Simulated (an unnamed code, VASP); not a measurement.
**W2NCl2 in VASP and in the unnamed code**

```
W N Cl
1.0
     3.11085    0.00000    0.00000
    -1.55543    2.69408    0.00000
     0.00000    0.00000   35.85688
W N Cl
2 1 2
Cartesian
  0.0000 1.7961 18.1328
  1.5554 0.8980 15.8672
  0.0000 0.0000 17.0000
  0.0000 0.0000 20.0285
  0.0000 0.0000 13.9715
```

The cell was built by a generator and needn't be a form met in nature.

Alike in both runs: functional PBE; dispersion D3(BJ); k mesh 15 × 15 × 1; occupations gaussian, width 0.1 eV; no spin polarisation.

The unnamed code relaxed the structure, and its values are those at the end. VASP's run is a single point on that final structure, the one shown.

|  | VASP | unnamed code |
| --- | --- | --- |
| version | VASP 6.6.1 | unnamed code |
| potentials or method | VASP PAW PBE potentials, release 64 (W_sv, N, Cl) | scalar-relativistic, plane waves, PAW |
| plane-wave cutoff (eV) | 520 | 420 |
| valence electrons in the cell | 47 | 47 |

VASP gave:

| Quantity | Value |
| --- | --- |
| gap on the k mesh at the Fermi level (eV) | none |
| rms of the force components (eV/Å) | 0.032 |
| work function, face that differs most (eV) | 4.19 |

Task: Which values does the unnamed code return?

Result: gap on the k mesh at the Fermi level (eV): none; rms of the force components (eV/Å): 0.001; work function, face that differs most (eV): 4.22.

A gap of «none» marks a metal or a gap that the smearing closes.

Caveats: an odd number of electrons without spin polarisation forces a metal; a magnetic or distorted state may lie lower. Spin-orbit coupling is left out, which matters for the levels of W.
